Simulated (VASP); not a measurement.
Level of theory: PW91 GGA, VASP's PBE PAW potentials (set 64) (plane waves; VASP).

Input for VASP

### POSCAR
```
VN
1
   -0.0000000000     2.0607845453     2.0607845453
    2.0607845453    -0.0000000000     2.0607845453
    2.0607845453     2.0607845453    -0.0000000000
V N
1 1
Direct
  0.0000000000   0.0000000000   0.0000000000
  0.5000000000   0.5000000000   0.5000000000
```

File KPOINTS:
```
Automatic mesh
0
Gamma
17 17 17
0 0 0
```

**INCAR**
```
PREC=Accurate
LASPH=.True.   # aspherical one-centre terms
LWAVE=.False.
NEDOS=601   # DOS grid
LMAXMIX=4
ISMEAR=-5
ISIF=2   # forces and stress, cell fixed
EDIFF=1E-7   # SCF stop (eV)
ENCUT=520   # plane-wave cut-off (eV)
GGA=91   # PW91
LORBIT=11   # lm-projected
SYSTEM=VN
LREAL=.False.   # projection in real space or not
LCHARG=.True.
NELM=100   # most electronic steps
ALGO=Normal   # blocked Davidson
```

POTCAR, in this order: V_sv N (PBE.64 set). Program: vasp_std.

For a metal the tetrahedron method with Blöchl corrections gives inexact stress and forces.

### Question
What does the run give for the energy per atom (σ→0), band gap (on the k-mesh)?

### Answer

```
Quantity                                                     Value
------------------------  ----------------------------------------
energy per atom (σ→0)                       -933.5 kJ/mol of atoms
band gap (on the k-mesh)  none (metal, semimetal or under 0.01 eV)
```

OSZICAR:
```
...
DAV:   9    -0.193515035526E+02    0.15238E-01   -0.45231E-02  4553   0.312E+00    0.362E-01
DAV:  10    -0.193503204492E+02    0.11831E-02   -0.49941E-03  5676   0.929E-01    0.322E-01
DAV:  11    -0.193501030841E+02    0.21737E-03   -0.25318E-03  4325   0.674E-01    0.172E-01
DAV:  12    -0.193500316785E+02    0.71406E-04   -0.24239E-04  4325   0.226E-01    0.381E-02
DAV:  13    -0.193500320400E+02   -0.36148E-06   -0.24740E-05  4650   0.560E-02    0.150E-02
DAV:  14    -0.193500319793E+02    0.60667E-07   -0.30460E-06  4350   0.229E-02    0.826E-04
DAV:  15    -0.193500320392E+02   -0.59919E-07   -0.28797E-08  2170   0.228E-03
   1 F= -.19350032E+02 E0= -.19350032E+02  d E =0.000000E+00
```

The compound is VN in the rock salt structure, which distorts at low temperature. It was relaxed first. The run is not spin-polarised, so no magnetic state was tried. VASP warned that the highest band is occupied, so more bands are needed.
